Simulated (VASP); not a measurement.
# NaHg2 (P1) in VASP: single point with PBE

Aim: the single point of NaHg2 with PBE.

Everything below comes from runs of VASP 6.6.1. Logs are shortened: lines on timing, memory, paths and dates and some standing lists are left out, and cuts for length are marked.

**1. The cell of the first run**

The typed cell holds 6 atoms: a = 5.067 Å, b = 5.772 Å, c = 5.887 Å, α = 113.43°, β = 114.59°, γ = 66.29°.

**2. Single point, PBE**

INCAR reads:

```
PREC = Accurate ; ENCUT = 520
EDIFF = 1E-6 ; ISMEAR = 0
SIGMA = 0.1 ; LREAL = F
LASPH = T ; NELM = 100
ALGO = Normal ; ISIF = 2
LWAVE = F ; LCHARG = F
GGA = PE ; NBANDS = 40
```

KPOINTS reads:

```
Automatic mesh
0
Gamma
  3 3 3
```

POSCAR reads:

```
NaHg2
1.0
    2.6085150000      4.3440180000     -0.0509880000
   -2.4141710000      4.1939940000      3.1466590000
    2.4166380000     -4.2710570000      3.2524760000
Hg Na
4 2
Direct
    0.3132329531      0.4179654556      0.0709887973
    0.3141279862      0.9068921612      0.5838765226
    0.6556746505      0.0911069308      0.4324803919
    0.6737563838      0.5669475609      0.9135264473
    0.9833872458      0.0158510397      0.9794713726
    0.9768637236      0.4824183900      0.4737249894
```

Potentials or basis: VASP PAW PBE potentials, release 64 (Hg, Na_pv).

The run is started by

```
> cat potpaw_PBE.64/Hg/POTCAR potpaw_PBE.64/Na_pv/POTCAR > POTCAR
> mpirun -np 1 vasp_std > vasp.out
```

OUTCAR:

```text
PREC = Accurate
   ENCUT = 520
   EDIFF = 1E-6
   ISMEAR = 0
   LREAL = F
   LASPH = T
   NELM = 100
   ISIF = 2
   GGA = PE

 ion  position               nearest neighbor table
   1  0.313  0.418  0.071-   4 2.83   4 2.87   3 2.93   5 3.14   2 3.19   2 3.21   6 3.28   6 3.29
                             6 3.31   5 3.33
   2  0.314  0.907  0.584-   4 2.85   3 2.90   3 2.91   5 3.14   1 3.19   1 3.21   6 3.24   6 3.26

   3  0.656  0.091  0.432-   2 2.90   2 2.91   1 2.93   4 3.06   5 3.07   6 3.16   6 3.29   6 3.32
                             4 3.34
   4  0.674  0.567  0.914-   1 2.83   2 2.85   1 2.87   5 3.03   3 3.06   6 3.15   6 3.32   3 3.34

   5  0.983  0.016  0.979-   4 3.03   3 3.07   1 3.14   2 3.14   1 3.33
   6  0.977  0.482  0.474-   4 3.15   3 3.16   2 3.24   2 3.26   1 3.28   3 3.29   1 3.29   1 3.31
                             3 3.32   4 3.32

  LATTYP: Found a triclinic cell.
 ALAT       =     5.9560748981
 B/A-ratio  =     1.4278989141
 C/A-ratio  =     2.3271313633
 COS(alpha) =     0.0010805159
 COS(beta)  =     0.6642779501
 COS(gamma) =     0.7219858748

  Lattice vectors:

 A1 = (   5.0226860000,   0.1500240000,  -3.1976470000)
 A2 = (   7.4393240000,  -4.1210330000,   0.0548290000)
 A3 = (   2.6035810000,   4.4981440000, -12.8492580000)

Analysis of symmetry for initial positions (statically):
=====================================================================
 Subroutine PRICEL returns:
 Original cell was already a primitive cell.

 Routine SETGRP: Setting up the symmetry group for a
 triclinic supercell.

 Subroutine GETGRP returns: Found  1 space group operations
 (whereof  1 operations were pure point group operations)
 out of a pool of  2 trial point group operations.

The static configuration has the point symmetry C_1 .

Analysis of symmetry for dynamics (positions and initial velocities):
=====================================================================
 Subroutine PRICEL returns:
 Original cell was already a primitive cell.

 Routine SETGRP: Setting up the symmetry group for a
 triclinic supercell.

 Subroutine GETGRP returns: Found  1 space group operations
 (whereof  1 operations were pure point group operations)
 out of a pool of  2 trial point group operations.

The dynamic configuration has the point symmetry C_1 .

 Subroutine INISYM returns: Found  1 space group operations
 (whereof  1 operations are pure point group operations),
 and found     1 'primitive' translations

----------------------------------------------------------------------------------------

                                     Primitive cell

  volume of cell :     137.7735

  direct lattice vectors                    reciprocal lattice vectors
     2.608515000  4.344018000 -0.050988000     0.196557600  0.112186822  0.001275258
    -2.414171000  4.193994000  3.146659000    -0.100970387  0.062474664  0.157062412
     2.416638000 -4.271057000  3.252476000     0.100766756 -0.058683379  0.155525566

  length of vectors
     5.067291453  5.772284656  5.887331080     0.226323661  0.196892621  0.194385904

  position of ions in fractional coordinates (direct lattice)
     0.313232953  0.417965456  0.070988797
     0.314127986  0.906892161  0.583876523
     0.655674651  0.091106931  0.432480392
     0.673756384  0.566947561  0.913526447
     0.983387246  0.015851040  0.979471373
     0.976863724  0.482418390  0.473724989

  ion indices of the primitive-cell ions
   primitive index   ion index
                 1           1
                 2           2
                 3           3
                 4           4
                 5           5
                 6           6

----------------------------------------------------------------------------------------

 KPOINTS: Automatic mesh

Automatic generation of k-mesh.
 Grid dimensions read from file:
 generate k-points for:    3    3    3

 Generating k-lattice:

  Cartesian coordinates                     Fractional coordinates (reciprocal lattice)
     0.065519200  0.037395607  0.000425086     0.333333333 -0.000000000  0.000000000
    -0.033656796  0.020824888  0.052354137     0.000000000  0.333333333  0.000000000
     0.033588919 -0.019561126  0.051841855     0.000000000 -0.000000000  0.333333333

  Length of vectors
     0.075441220  0.065630874  0.064795301

  Shift w.r.t. Gamma in fractional coordinates (k-lattice)
     0.000000000  0.000000000  0.000000000

 Subroutine IBZKPT returns following result:
 ===========================================

 Found     14 irreducible k-points:

 Following reciprocal coordinates:
            Coordinates               Weight
  0.000000  0.000000  0.000000      1.000000
  0.333333 -0.000000  0.000000      2.000000
 -0.000000  0.333333  0.000000      2.000000
  0.333333  0.333333  0.000000      2.000000
 -0.333333  0.333333  0.000000      2.000000
  0.000000  0.000000  0.333333      2.000000
  0.333333 -0.000000  0.333333      2.000000
 -0.333333  0.000000  0.333333      2.000000
 -0.000000  0.333333  0.333333      2.000000
  0.333333  0.333333  0.333333      2.000000
 -0.333333  0.333333  0.333333      2.000000
  0.000000 -0.333333  0.333333      2.000000
  0.333333 -0.333333  0.333333      2.000000
 -0.333333 -0.333333  0.333333      2.000000
   k-points           NKPTS =     14   k-points in BZ     NKDIM =     14   number of bands    NBANDS=     40
   number of dos      NEDOS =    301   number of ions     NIONS =      6
   total plane-waves  NPLWV =  92160
   dimension x,y,z NGX =    40 NGY =   48 NGZ =   48
   dimension x,y,z NGXF=    80 NGYF=   96 NGZF=   96
   ions per type =               4   2
   NGX,Y,Z   is equivalent  to a cutoff of  13.12, 13.82, 13.55 a.u.
   NGXF,Y,Z  is equivalent  to a cutoff of  26.25, 27.65, 27.11 a.u.
 SYSTEM =  unknown system
   PREC   = accura    normal or accurate (medium, high low for compatibility)
   ISTART =      0    job   : 0-new  1-cont  2-samecut
   ICHARG =      2    charge: 1-file 2-atom 10-const
   ISPIN  =      1    spin polarized calculation?
   LNONCOLLINEAR =      F non collinear calculations
   LSORBIT =      F    spin-orbit coupling
   LASPH  =      T    aspherical Exc in radial PAW
   ENCUT  =  520.0 eV  38.22 Ry    6.18 a.u.   9.42 10.73 10.95*2*pi/ulx,y,z
   NELM   =    100;   NELMIN=  2; NELMDL= -5     # of ELM steps
   EDIFF  = 0.1E-05   stopping-criterion for ELM
   LREAL  =      F    real-space projection
   EDIFFG = 0.1E-04   stopping-criterion for IOM
   NSW    =      0    number of steps for IOM
   IBRION =     -1    ionic relax: 0-MD 1-quasi-New 2-CG
   NFREE  =      0    steps in history (QN), initial steepest desc. (CG)
   ISIF   =      2    stress and relaxation
   ISYM   =      2    0-nonsym 1-usesym 2-fastsym
   POTIM  = 0.5000    time-step for ionic-motion
   TEBEG  =    0.0;   TEEND  =   0.0 temperature during run
   PSTRESS=    0.0 pullay stress
   NELECT =      62.0000    total number of electrons
   NUPDOWN=      -1.0000    fix difference up-down
   EMIN   =  10.00;   EMAX   =-10.00  energy-range for DOS
   EFERMI =   0.00;   METHOD = LEGACY
   ISMEAR =     0;   SIGMA  =   0.10  broadening in eV -4-tet -1-fermi 0-gaus
   EFERMI_NEDOS =   21; number of points for ismear=-14 and -15
   IALGO  =     38    algorithm
   IMIX   =      4    mixing-type and parameters
     AMIX     =   0.40;   BMIX     =  1.00
     AMIX_MAG =   1.60;   BMIX_MAG =  1.00
  volume/ion in A,a.u.               =      22.96       154.96
  Fermi-wavevector in a.u.,A,eV,Ry     =   1.254537  2.370731 21.413711  1.573863
  Thomas-Fermi vector in A             =   2.388337
   LORBIT       =      0    0 simple, 1 ext, 2 COOP (PROOUT), +10 PAW based schemes
   GGA     = PE    functional components
   LHFCALC =     F    Hartree Fock is set to
   AEXX    =    0.0000 exact exchange contribution
   IVDW    =     0    specifies the selected vdW correction
   LEPSILON=     F    determine dielectric tensor
   LRPA    =     F    only Hartree local field effects (RPA)
 non-spin polarized calculation
 Gauss-broadening in eV      SIGMA  =   0.10
  energy-cutoff  :      520.00
  volume of cell :      137.77
 maximum number of plane-waves:      3721
 NGX is ok and might be reduce to    40
   NGX = 19   NGY = 21   NGZ = 21

 number of electron      62.0000003 magnetization

 Free energy of the ion-electron system (eV)
  ---------------------------------------------------
  ext. energy  EPLUGINS =         0.00000000
  ---------------------------------------------------
  free energy    TOTEN  =        -4.66631491 eV

  energy without entropy =       -4.65571643  energy(sigma->0) =       -4.66101567

 E-fermi :   2.5279     XC(G=0):  -9.9328

 val. band max:        2.5264921974   @ k =  -0.3333   0.0000   0.3333
 cond. band min:       2.5951825314   @ k =   0.3333  -0.0000   0.0000
 fundamental gap:      0.0686903340
 Fermi energy:         2.5278983836

 k-point     1 :       0.0000    0.0000    0.0000
  band No.  band energies     occupation
      1     -21.8848      2.00000
      2     -21.8128      2.00000
      3     -21.8019      2.00000
      4     -21.7922      2.00000
      5     -21.7915      2.00000
      6     -21.7838      2.00000
[... 32 lines left out ...]
     39       6.8535      0.00000
     40       8.1042      0.00000

 k-point     2 :       0.3333   -0.0000    0.0000
  band No.  band energies     occupation
      1     -21.8848      2.00000
      2     -21.8129      2.00000
      3     -21.8029      2.00000
      4     -21.7922      2.00000
      5     -21.7915      2.00000
      6     -21.7841      2.00000
[... 32 lines left out ...]
     39       9.1660      0.00000
     40      10.7148      0.00000

 k-point     3 :      -0.0000    0.3333    0.0000
  band No.  band energies     occupation
      1     -21.8660      2.00000
      2     -21.8131      2.00000
      3     -21.8104      2.00000
      4     -21.8006      2.00000
      5     -21.7927      2.00000
      6     -21.7849      2.00000
[... 32 lines left out ...]
     39       8.0680      0.00000
     40       9.4688      0.00000

 k-point     4 :       0.3333    0.3333    0.0000
  band No.  band energies     occupation
      1     -21.8659      2.00000
      2     -21.8131      2.00000
      3     -21.8104      2.00000
      4     -21.8012      2.00000
      5     -21.7927      2.00000
      6     -21.7854      2.00000
[... 32 lines left out ...]
     39       8.9336      0.00000
     40       9.6341      0.00000
[... 342 lines left out ...]
     39       9.5029      0.00000
     40       9.5688      0.00000

 k-point    13 :       0.3333   -0.3333    0.3333
  band No.  band energies     occupation
      1     -21.8851      2.00000
      2     -21.8138      2.00000
      3     -21.8026      2.00000
      4     -21.7921      2.00000
      5     -21.7913      2.00000
      6     -21.7839      2.00000
[... 32 lines left out ...]
     39       9.2572      0.00000
     40       9.4402      0.00000

 k-point    14 :      -0.3333   -0.3333    0.3333
  band No.  band energies     occupation
      1     -21.8849      2.00000
      2     -21.8136      2.00000
      3     -21.8023      2.00000
      4     -21.7921      2.00000
      5     -21.7914      2.00000
      6     -21.7841      2.00000
[... 32 lines left out ...]
     39       9.6197      0.00000
     40      10.9095      0.00000

------------------------ aborting loop because EDIFF is reached ----------------------------------------

  FORCE on cell =-STRESS in cart. coord.  units (eV):
  Direction    XX          YY          ZZ          XY          YZ          ZX
  --------------------------------------------------------------------------------------
  -------------------------------------------------------------------------------------
  Total        3.7906390      3.2888646      2.5388315     -0.5426324      0.2298723     -0.0501979
  in kB       44.0816032     38.2464336     29.5242475     -6.3103092      2.6732005     -0.5837553
  external PRESSURE =      37.2840948 kB  Pullay stress =       0.0000000 kB

 VOLUME and BASIS-vectors are now :
 -----------------------------------------------------------------------------
  energy-cutoff  :      520.00
  volume of cell :      137.77
      direct lattice vectors                 reciprocal lattice vectors
     2.608515000  4.344018000 -0.050988000     0.196557600  0.112186822  0.001275258
    -2.414171000  4.193994000  3.146659000    -0.100970387  0.062474664  0.157062412
     2.416638000 -4.271057000  3.252476000     0.100766756 -0.058683379  0.155525566

 POSITION                                       TOTAL-FORCE (eV/Angst)
 -----------------------------------------------------------------------------------
     -0.02041      2.81044      1.53011         0.294173      0.091556      0.139899
      0.04103      2.67431      4.73671        -0.052343      0.151132     -0.148198
      2.53554      1.38322      1.65988        -0.222238      0.068829     -0.301024
      2.59646      1.40286      4.72086        -0.385393      0.007265      0.201627
      4.89394      0.15495      3.18544         0.303666     -0.328025     -0.128220
      2.52834      4.24347      3.00898         0.062135      0.009243      0.235916
 -----------------------------------------------------------------------------------
    total drift:                               -0.000045      0.000034     -0.000176

  FREE ENERGIE OF THE ION-ELECTRON SYSTEM (eV)
  ---------------------------------------------------
  free  energy   TOTEN  =        -4.6663149079 eV

  energy  without entropy=       -4.6557164346  energy(sigma->0) =       -4.66101567
```

It took 76 s on 1 thread of AMD EPYC 7R43 (Zen 3), shared host; peak memory 0.27 GiB.

Results:

- Free energy: -4.6663 eV
- Pressure: 3.7 GPa
- Largest force: 0.465 eV/Å
- Band gap on the k mesh: zero (bands 31 and 32 overlap by 1.30 eV)

Forces in eV/Å, atoms in the order of the input:
```
Hg   0.294  0.092  0.140
Hg  -0.052  0.151 -0.148
Hg  -0.222  0.069 -0.301
Hg  -0.385  0.007  0.202
Na   0.304 -0.328 -0.128
Na   0.062  0.009  0.236
```

Caveat: the k points lie up to 0.47 Å⁻¹ apart, too coarse for converged energies and pressures of a metal; spin-orbit coupling is left out, which moves the levels of the heavy elements.
